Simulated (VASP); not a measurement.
## GeSe (space group Pnma): computed properties

Level of theory: r2SCAN meta-GGA, VASP's PBE PAW potentials (set 64) (plane waves; VASP).

| Quantity | Result |
|---|---|
| space group | Pnma (62) |
| cell | a = 11.1961 Å, b = 3.8246 Å, c = 4.5758 Å, α = β = γ = 90.00° |
| volume per atom | 24.49 Å^3/atom |
| band gap (over mesh and band path) | 1.10 eV |
| smallest direct gap (over mesh and band path) | 1.10 eV |
| band-edge character | direct, Γ to Γ |
| density | 5.14 g/cm³ |

GeSe is modelled in the orthorhombic space group Pnma (No. 62), Pearson symbol oP8. Cell: a = 11.196 Å, b = 3.825 Å, c = 4.576 Å, α = 90.00°, β = 90.00°, γ = 90.00°. Ge on 4c is coordinated by 3 Se at 2.555–2.567 Å (trigonal pyramidal). Se on 4c is surrounded by 3 Ge at 2.555–2.567 Å (trigonal pyramidal). (Neighbours: up to the widest gap in distance over summed covalent radii, below 1.35, at either atom.)

The structure comes from a computed database's GeSe entry (Pnma); how it stands against other phases isn't given here. It was relaxed first. Symmetry was kept, so distortions that lower it aren't found.
